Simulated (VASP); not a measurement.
VASP runs on CoPt (L1_0) share one base input (PBE GGA, plane waves, VASP's PBE PAW potentials (set 64)) and change the settings named in each case.

KPOINTS:
```
kpoints
0
Gamma
12 12 9
```

**POSCAR**
```
CoPt
1.0
  2.6900000000   0.0000000000   0.0000000000
  0.0000000000   2.6900000000   0.0000000000
  0.0000000000   0.0000000000   3.7000000000
Co Pt
1 1
Cart
  0.0000000000   0.0000000000   0.0000000000
  1.3450000000   1.3450000000   1.8500000000
```

### INCAR
```
# general
SYSTEM  = CoPt
PREC    = Accurate
ENCUT   = 400   # plane-wave cut-off (eV)
LREAL   = .FALSE.   # projection in real space or not
LASPH   = .TRUE.   # aspherical one-centre terms

# electronic loop
EDIFF   = 1E-6   # SCF stop (eV)
NELM    = 100
ALGO    = Normal   # blocked Davidson
LMAXMIX = 6   # l cut-off of mixed one-centre charges

# smearing
ISMEAR  = 1   # Methfessel-Paxton
SIGMA   = 0.1   # width (eV)

# functional
GGA     = PE

# spin
ISPIN   = 2   # spin-polarised
MAGMOM  = 2.0 0.0

# ions
ISIF    = 2   # forces and stress, cell fixed

# output
LWAVE   = .FALSE.
LCHARG  = .FALSE.
LORBIT  = 10
```

POTCAR, in this order: Co Pt (PBE.64 set). Program: vasp_std.

```
change       E(σ→0) (eV/atom)  pressure (GPa)  moment (μB)  −TS (eV)  electronic steps
-----------  ----------------  --------------  -----------  --------  ----------------
base run              -6.6535            1.45         2.27   -0.0008                16
NBANDS = 10                 ?               ?            ?         ?                16
NBANDS = 11                 ?               ?            ?         ?                16
NBANDS = 18           -6.6535            1.45         2.27   -0.0008                16
NBANDS = 28           -6.6535            1.47         2.27   -0.0008                16
```

**Question.** Fill in the missing entries.

**Answer.** 
- NBANDS = 11, E(σ→0) (eV/atom): -6.6418
- NBANDS = 11, pressure (GPa): 1.17
- NBANDS = 11, moment (μB): 2.18
- NBANDS = 11, −TS (eV): -0.0009
- NBANDS = 10, E(σ→0) (eV/atom): -6.4998
- NBANDS = 10, pressure (GPa): -3.96
- NBANDS = 10, moment (μB): 0.93
- NBANDS = 10, −TS (eV): 0.0006

The values at NBANDS = 10 and 11 are artefacts of too few bands, not properties of CoPt. At 10, the highest band is still occupied at many k-points, which caps the moment. The base run has 14 bands, and more hardly change its results.

Unless said otherwise, spin-orbit coupling is left out, though it shifts the bands of the heavy elements here.

Left out are runs that ran out of time, are held back, or changed the cell or the kind of run, fixed moments of cells without a moment, rows past the twelfth, gaps on odd meshes, pressures of charged cells and columns that move by less than the noise.

The compound is CoPt in the L1_0 structure. The cell was not relaxed at this level. The spin order is the one that the start imposed; others were not tried in this run.
